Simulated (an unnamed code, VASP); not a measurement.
# Cross-check of HfSnCSeS between VASP and the unnamed code

One calculation is typed for both programs; each brings its own data sets. How far apart do they land? Of the first pair: The structure shown is the start of the unnamed-code relaxation below; VASP solves that cell, so the two are compared at the walk's first step.

Method: plane waves, with VASP 6.6.1 beside it; PBE with D3(BJ), in the unnamed code.

### 1. The structure

The cell holds 5 atoms: 1 Hf, 1 S, 1 Se, 1 Sn and 1 C. Its edges and angles: a = 3.652 Å, b = 3.653 Å, c = 40.000 Å, α = 90.0°, β = 90.0°, γ = 120.0°. Vacuum lies along c.

### 2. The unnamed code: relaxation, PBE with D3(BJ)

The unnamed code runs on its PAW soft_1 files.

The two programs are compared at the cell with which this relaxation starts, whose forces are those of its first step.

input.yaml reads:

```yaml
crystal:
  lattice:
    - [3.6525, 0.0, 0.0]
    - [-1.82625, 3.1631577873, 0.0]
    - [0.0, 0.0, 40.0]
  atoms:
    - { symbol: Hf, position: [0.0, 0.0, 0.4575] }
    - { symbol: S, position: [0.3333333333, 0.6666666667, 0.495] }
    - { symbol: Se, position: [0.6666666667, 0.3333333333, 0.42] }
    - { symbol: Sn, position: [0.3333333333, 0.6666666667, 0.58] }
    - { symbol: C, position: [0.0, 0.0, 0.58] }
  periodic: [true, true, false]
kpoints:
  mp_grid: { grid: [6, 6, 1] }
hamiltonian:
  xc: pbe
  dispersion: d3bj
  pseudopotentials: { kind: paw, paw: { folder: soft_1 } }
scf:
  occupations: { method: fermi_dirac, width: 0.02 }
relax:
  f_tol: 0.01
  max_steps: 100
  cell: {}
output:
  write_density: true
  write_potential: true
  elf: true
  volumetric_format: npy
```

Run with:

```bash
dft run input.yaml --threads 4 --pin off --max-ram 17510MiB --backend cpu --events-out ev --progress --plain --runs-dir out
```

Numbers of over 12 decimals in the logs are rounded to 6 here.

What it wrote:

```text
Engine: dft, aarch64-unknown-linux-gnu
Pseudopotentials: kind: paw
Pseudopotential: Hf, paw, valence charge 26, recommended cutoff 420 eV (normal), soft_1/Hf.paw
Pseudopotential: S, paw, valence charge 6, recommended cutoff 420 eV (normal), soft_1/S.paw
Pseudopotential: Se, paw, valence charge 16, recommended cutoff 420 eV (normal), soft_1/Se.paw
Pseudopotential: Sn, paw, valence charge 14, recommended cutoff 420 eV (normal), soft_1/Sn.paw
Pseudopotential: C, paw, valence charge 4, recommended cutoff 420 eV (normal), soft_1/C.paw
Functional definition: PBE
  parameter kappa = 0.804
  parameter beta = 0.066725
  exchange = pbe_x(kappa = kappa, mu = beta*pi^2/3)
  correlation = pbe_c(beta = beta)
Crystal: 5 atoms, lattice volume = 462.137 Å³
Basis set: ecut = 420 eV, 8869 PW (Γ), exchange–correlation on 50×50×540 points (8 copies of the dense FFT grid, shifted against one another)
Bands: 40, of which v1, the nominal top of the filled ones, is band 33 counted from 1 (32 counted from 0)
Symmetry: 6 space group operations
Space group: P3m1 (ITA 156), of the structure as read, at distance tolerance 7.7e-5 Å
k-points: 7 of 36 (time reversal used)
Non-local potential: Hf, projectors of the file, l = 0: 3, l = 1: 2, l = 2: 2, l = 3: 3
Non-local potential: S, projectors of the file, l = 0: 2, l = 1: 2, l = 2: 1
Non-local potential: Se, projectors of the file, l = 0: 2, l = 1: 2, l = 2: 3, l = 3: 1
Non-local potential: Sn, projectors of the file, l = 0: 2, l = 1: 2, l = 2: 2, l = 3: 1
Non-local potential: C, projectors of the file, l = 0: 2, l = 1: 2, l = 2: 1
PAW form: soft (Blöchl's): semilocal exchange-correlation on the pseudo side does not see the compensation charge
PAW one-centre angular grid: Hf, 590 points (default); XC on 64 Gauss nodes
PAW one-centre angular grid: S, 110 points (default); XC on 64 Gauss nodes
PAW one-centre angular grid: Se, 590 points (default); XC on 64 Gauss nodes
PAW one-centre angular grid: Sn, 590 points (default); XC on 64 Gauss nodes
PAW one-centre angular grid: C, 110 points (default); XC on 64 Gauss nodes
Initial density: superposition of atomic densities (neutral atoms: chi_scale 0, normalization atom)
Initial wavefunctions: pseudopotential atomic-orbital guess
Functional: x = pbe(κ = 0.804, μ = 0.219515), c = pbe(β = 0.066725)
SCF iter   1: F=—  HF=-28374.398977 eV  |F-HF|=—  |Δ(HF+E_count)|=         —  Δρ=3.86e-2  dr2=1.25e1  ethr=3.10e-3  ⟨swp⟩=15.1  Hψ=1856  notcnv=0
preconditioner: auto → Resta (q_TF=auto, 1.973 Å⁻¹)  ε∞=1.8  [insulator: Δε(μ)=1.003 eV  Ē_g=13.779 eV  σ=0.020 eV  W_gap=1.00  n_scr=24 (ndim 8)  ℏωp=12.0 eV  f_vac=0.734  D(μ)=0.00/eV (n_scr^D=0)  ε∞_Penn≈1.8  vacuum switching on, ρ_ref=1.4e-2 e/Å³]
SCF iter   2: F=—  HF=-28374.682753 eV  |F-HF|=—  |Δ(HF+E_count)|=   2.84e-1  Δρ=4.03e-2  dr2=1.27e2  ethr=3.10e-3  ⟨swp⟩=5.6  Hψ=711  notcnv=0  defer=15  recentre
preconditioner: auto → LDOS  [insulator: Δε(μ)=0.315 eV  Ē_g=14.052 eV  σ=0.020 eV  W_gap=0.67  n_scr=24 (ndim 8)  ℏωp=12.0 eV  f_vac=0.739  D(μ)=3.70/eV (n_scr^D=14)  ε∞_Penn≈1.7  β→1.0]
SCF iter   3: F=—  HF=-28372.068972 eV  |F-HF|=—  |Δ(HF+E_count)|=    2.61e0  Δρ=1.95e-2  dr2=3.55e0  ethr=3.10e-3  ⟨swp⟩=4.1  Hψ=660  notcnv=0  defer=11
SCF iter   4: F=—  HF=-28371.544113 eV  |F-HF|=—  |Δ(HF+E_count)|=   5.25e-1  Δρ=6.45e-3  dr2=1.54e0  ethr=3.10e-3  ⟨swp⟩=3.9  Hψ=511  notcnv=0  defer=16
SCF iter   5: F=—  HF=-28371.391551 eV  |F-HF|=—  |Δ(HF+E_count)|=   1.53e-1  Δρ=3.42e-3  dr2=3.73e-1  ethr=2.34e-3  ⟨swp⟩=3.6  Hψ=456  notcnv=0  defer=16
SCF iter   6: F=—  HF=-28371.353091 eV  |F-HF|=—  |Δ(HF+E_count)|=   3.85e-2  Δρ=1.48e-3  dr2=2.41e-1  ethr=5.65e-4  ⟨swp⟩=3.3  Hψ=480  notcnv=0  defer=15
SCF iter   7: F=—  HF=-28371.344788 eV  |F-HF|=—  |Δ(HF+E_count)|=   8.30e-3  Δρ=7.18e-4  dr2=3.85e-2  ethr=3.65e-4  ⟨swp⟩=1.9  Hψ=306  notcnv=0  defer=15
SCF iter   8: F=—  HF=-28371.345651 eV  |F-HF|=—  |Δ(HF+E_count)|=   8.63e-4  Δρ=1.04e-3  dr2=4.95e-2  ethr=5.83e-5  ⟨swp⟩=2.9  Hψ=373  notcnv=0  defer=15
SCF iter   9: F=—  HF=-28371.344746 eV  |F-HF|=—  |Δ(HF+E_count)|=   9.06e-4  Δρ=3.06e-4  dr2=9.28e-3  ethr=5.83e-5  ⟨swp⟩=1.6  Hψ=332  notcnv=0  defer=15
SCF iter  10: F=—  HF=-28371.344534 eV  |F-HF|=—  |Δ(HF+E_count)|=   2.12e-4  Δρ=2.19e-4  dr2=1.33e-3  ethr=1.41e-5  ⟨swp⟩=1.6  Hψ=293  notcnv=0  defer=15
SCF iter  11: F=—  HF=-28371.344549 eV  |F-HF|=—  |Δ(HF+E_count)|=   1.54e-5  Δρ=7.87e-5  dr2=1.92e-4  ethr=2.01e-6  ⟨swp⟩=2.0  Hψ=349  notcnv=0  defer=15
SCF iter  12: F=—  HF=-28371.344557 eV  |F-HF|=—  |Δ(HF+E_count)|=   7.46e-6  Δρ=3.32e-5  dr2=3.44e-5  ethr=2.90e-7  ⟨swp⟩=2.7  Hψ=471  notcnv=0  defer=15
SCF iter  13: F=—  HF=-28371.344588 eV  |F-HF|=—  |Δ(HF+E_count)|=   3.10e-5  Δρ=2.42e-5  dr2=4.13e-5  ethr=5.22e-8  ⟨swp⟩=2.1  Hψ=370  notcnv=0  defer=15
[...]
SCF iter   6: F=-28371.486610 eV  HF=-28371.486610 eV  |F-HF|=4.25e-9  |Δ(HF+E_count)|=   7.88e-7  Δρ=4.12e-6  dr2=8.49e-8  ethr=7.58e-10  ⟨swp⟩=16.4  Hψ=3216  notcnv=0
SCF 5 converged in 6 iterations: F = -28371.486610 eV  dr2 = 8.49e-8
relax step   5: F+E_penalty+E_count = -28371.48661022 eV  Δ(F+E_penalty+E_count) = -1.236e-3 eV  max|allowed force component| = 2.360e-2 eV/Å  Δτ_max = 0.0344 Å  P = +0.119 N/m  Ω = 452.346 Å³  energy of the carried Pulay correction = +7.187e-4 eV  fix = [c, alpha, beta]  reactions: c +0.000 N/m  (6 SCF iters, dr2 threshold 5.00e-7 eV, accepted)
[...]
relax step   6: F+E_penalty+E_count = -28371.48678388 eV  Δ(F+E_penalty+E_count) = -1.737e-4 eV  max|allowed force component| = 5.459e-3 eV/Å  Δτ_max = 0.0165 Å  P = +0.018 N/m  Ω = 452.773 Å³  energy of the carried Pulay correction = +6.871e-4 eV  fix = [c, alpha, beta]  reactions: c +0.000 N/m  (6 SCF iters, dr2 threshold 3.48e-8 eV, accepted)
[...]
relax step   7: F+E_penalty+E_count = -28371.48616174 eV  Δ(F+E_penalty+E_count) = +6.221e-4 eV  max|allowed force component| = 5.391e-3 eV/Å  Δτ_max = 0.0000 Å  P = +0.009 N/m  Ω = 452.773 Å³  fix = [c, alpha, beta]  reactions: c +0.000 N/m  stress off target by 8.79e-3 N/m on what of the cell is left free  SCF on the basis re-selected at this cell (its energy is not comparable with the rows above)  (7 SCF iters)
basis re-selected at this cell: Δ(F+E_penalty+E_count) = +6.221e-4 eV, ΔP = -0.009 N/m vs the last step (what re-selecting the basis moved, of the pressure what is left beyond the Pulay correction that the steps carried, after the strain that the cell walked since its last selection, with what the two solves' SCF thresholds leave and, on support functions, any second-order correction that the steps lacked; it is no m [...]
SCF converged after 7 iterations
Free energy (F): -28371.486162 eV
Harris-Foulkes:  -28371.486162 eV  (|F-HF|=5.82e-11)
Internal energy: -28371.483666 eV  (E = F + TS)
E sigma→0 (E₀):  -28371.484914 eV
Entropy (-TS):   -0.002496 eV (-0.499 meV/atom)
Fermi energy:    -5.026861 eV
--- Per-component energies (eV) ---
  E_band       = -1633.825148
  E_kinetic    = 874.234966
  E_local      = -265074.723145  (includes V_loc(G=0)·N_el)
  E_nonlocal   = -90.731867
  E_hartree    = 131905.452955
  E_xc         = -611.482846
  E_vxc        = -563.605997  (∫ρ·V_xc dr)
  E_paw        = -14906.718363  (= ΣΔE_a)
  E_vpaw       = -589.905153  (= ΣTr[D̂ρ^β])
  E_aug_tail   = 0.000011  (compensation charges beyond the density's cutoff)
  E_ewald      = 119533.745133
  E_disp       = -1.260508  (pairwise vdW)
  E_smearing   = -0.002496  (= −TS)
  E_closure    = -0.000000  (closes the sum)
  Σ components = -28371.486162   (vs F -28371.486162, Δ=0.00e0)
--- Forces (eV/Å), atoms counted from 1 ---
  atom   1  Hf     0.00000000     0.00000000    -0.00539143
  atom   2  S     -0.00000000    -0.00000000     0.00389351
  atom   3  Se     0.00000000     0.00000000    -0.00229489
  atom   4  Sn     0.00000000     0.00000000     0.00105094
  atom   5  C      0.00000000    -0.00000000     0.00274158
  max |Σ_I F_I| component: 2.87e-7 eV/Å
--- 2D stress c σ (N/m, compression-positive) ---
        0.008791      -0.000000       0.000000
       -0.000000       0.008791       0.000000
        0.000000       0.000000       0.000000
  P = ½ c Tr σ = 0.0088 N/m
--- Band table (eV; the first three rows and the last of 7) ---
  k-point 0: bands = [... 29 lower, -5.6541, -5.6541, -5.4379, -5.4379, -4.0958, -3.8073, -3.8073, -3.1951, ... 3 higher]
  k-point 1: bands = [... 29 lower, -7.2113, -6.2265, -6.2084, -6.0645, -4.0843, -3.0582, -3.0146, -2.3139, ... 3 higher]
  k-point 2: bands = [... 29 lower, -7.1020, -7.0908, -6.5307, -6.0733, -4.7273, -2.4003, -2.1369, -1.9406, ... 3 higher]
  k-point 6: bands = [... 29 lower, -8.3183, -7.8433, -7.6782, -4.9597, -3.0349, -2.9264, -2.5660, -1.8247, ... 3 higher]
  the weakly bound empty levels are not read free of the cell's end (no_gap_told)
--- Relaxed structure (6 steps of the walk, 6 accepted, 1 SCFs on fresh bases) ---
  F+E_penalty+E_count = -28371.48616174 eV   max|allowed force component| = 5.391e-3 eV/Å   (the final SCF, on the basis selected at the relaxed cell)
  cell:  # Å, volume = 452.7735 Å³
    - [3.615307, -1.3764164180015263e-18, 0]
    - [-1.807654, 3.130948, 0]
    - [0, 0, 40.0]
  atoms:
    - { symbol: Hf, position: [-1.345019442791046e-17, -2.3684757860264043e-17, 0.460838] }
    - { symbol: S, position: [0.333333, 0.666667, 0.497299] }
    - { symbol: Se, position: [0.666667, 0.333333, 0.419821] }
    - { symbol: Sn, position: [0.333333, 0.666667, 0.575402] }
    - { symbol: C, position: [-1.515141060624802e-17, -2.3684757860264064e-17, 0.579140] }
```

Elapsed: 31 s, on 4 threads of Arm Neoverse V1, shared host; peak memory 0.88 GiB.

Reading the cycles: dr2 is the Hartree energy of the density residual (eV), the measure of convergence; HF is the Harris–Foulkes estimate of the energy, which meets the free energy F at convergence.

### 3. VASP: single point, PBE with D3(BJ), start cell, pair 1

The same cell, functional, mesh and smearing now go to VASP, with its own data sets.

Lines of VASP's logs that name or quote its potential files are left out.

INCAR reads:

```
SYSTEM = HfSnCSeS
PREC = Accurate
ENCUT = 520
EDIFF = 1E-06
NELM = 120
ISMEAR = -1
SIGMA = 0.02
LREAL = .FALSE.
ALGO = Normal
GGA = PE
IVDW = 12
NBANDS = 26
LASPH = .TRUE.
LORBIT = 11
LWAVE = .FALSE.
LCHARG = .FALSE.
ISIF = 2
LDIPOL = .TRUE.
IDIPOL = 3
DIPOL = 0.5 0.5 0.506
LVHAR = .TRUE.
GGA_COMPAT = .FALSE.
NELMDL = -8
KPAR = 2
```

POSCAR reads:

```
HfSnCSeS
1.0
    3.6525000000      0.0000000000      0.0000000000
   -1.8262500000      3.1631580000      0.0000000000
    0.0000000000      0.0000000000     40.0000000000
Hf S Se Sn C
1 1 1 1 1
Direct
    0.0000000000      0.0000000000      0.4575000000
    0.3333333333      0.6666666667      0.4950000000
    0.6666666667      0.3333333333      0.4200000000
    0.3333333333      0.6666666667      0.5800000000
    0.0000000000      0.0000000000      0.5800000000
```

KPOINTS reads:

```
Automatic mesh
0
Gamma
6 6 1
0 0 0
```

Potentials, in the order of the species: Hf_pv, S, Se, Sn_d and C (PBE family, release 64).

Run with:

```bash
mpirun -np 2 vasp_std
```

What it wrote:

```text
[banner, memory and clock lines left out]
running    2 mpi-ranks, on    1 nodes
 distrk:  each k-point on    1 cores,    2 groups
 distr:  one band on    1 cores,    1 groups

 POSCAR found type information on POSCAR HfS SeSnC
 POSCAR found :  5 types and       5 ions
 LDA part: xc-table for (Slater+PW92), standard interpolation
 POSCAR, INCAR and KPOINTS ok, starting setup
 FFT: planning ... GRIDC
 FFT: planning ... GRID_SOFT
 FFT: planning ... GRID
 WAVECAR not read
 entering main loop
       N       E                     dE             d eps       ncg     rms          rms(c)
DAV:   1     0.294080638394E+03    0.29408E+03   -0.16973E+04   452   0.118E+03
DAV:   2     0.749208807325E+01   -0.28659E+03   -0.28122E+03   476   0.251E+02
DAV:   3    -0.346318056525E+02   -0.42124E+02   -0.41951E+02   448   0.105E+02
DAV:   4    -0.361535043025E+02   -0.15217E+01   -0.15167E+01   504   0.236E+01
DAV:   5    -0.361751341731E+02   -0.21630E-01   -0.21610E-01   528   0.329E+00
DAV:   6    -0.361756988274E+02   -0.56465E-03   -0.56458E-03   568   0.467E-01
DAV:   7    -0.361757061852E+02   -0.73579E-05   -0.73576E-05   544   0.476E-02
DAV:   8    -0.361757064671E+02   -0.28185E-06   -0.28163E-06   456   0.729E-03    0.501E+01
DAV:   9    -0.323637369254E+02    0.38120E+01   -0.18458E+01   522   0.216E+01    0.350E+01
DAV:  10    -0.362244590564E+02   -0.38607E+01   -0.45505E+01   494   0.194E+01    0.138E+01
DAV:  11    -0.413354616384E+02   -0.51110E+01   -0.23752E+02   550   0.293E+01    0.149E+01
DAV:  12    -0.324783224096E+02    0.88571E+01   -0.12997E+02   508   0.180E+01    0.674E+00
DAV:  13    -0.325108787524E+02   -0.32556E-01   -0.46675E+00   472   0.708E+00    0.303E+00
DAV:  14    -0.323211717600E+02    0.18971E+00   -0.48142E-01   488   0.288E+00    0.380E+00
[...]
DAV:  30    -0.322111233327E+02   -0.21605E-04   -0.73560E-06   432   0.144E-02    0.298E-02
DAV:  31    -0.322111617635E+02   -0.38431E-04   -0.24365E-06   338   0.732E-03    0.227E-02
DAV:  32    -0.322111931468E+02   -0.31383E-04   -0.29294E-06   346   0.716E-03    0.106E-02
DAV:  33    -0.322111999198E+02   -0.67730E-05   -0.44347E-07   322   0.369E-03    0.795E-03
DAV:  34    -0.322112069304E+02   -0.70106E-05   -0.18831E-07   304   0.216E-03    0.464E-03
DAV:  35    -0.322112102477E+02   -0.33173E-05   -0.83877E-08   262   0.157E-03    0.279E-03
DAV:  36    -0.322112127231E+02   -0.24754E-05   -0.63848E-08   290   0.109E-03    0.781E-04
DAV:  37    -0.322112135322E+02   -0.80912E-06   -0.18060E-08   244   0.711E-04
   1 F= -.33416448E+02 E0= -.33414580E+02  d E =-.373566E-02
```

[end of part 1 of 2]

[Lines on the potential files, build, host, timing and source positions are cut from VASP's logs without a mark.]

[Logs are printed without paths, hosts, clocks, repeated set-up lines and the standing remarks that a program may print on its own settings, such as how far it seeks lower states.]

[Hosts, paths, dates, database ids (printed as entryN), source tags and the programs' standing remarks are cut or masked in the printed files.]

[VASP runs that did not converge can be left out without a line of their own.]
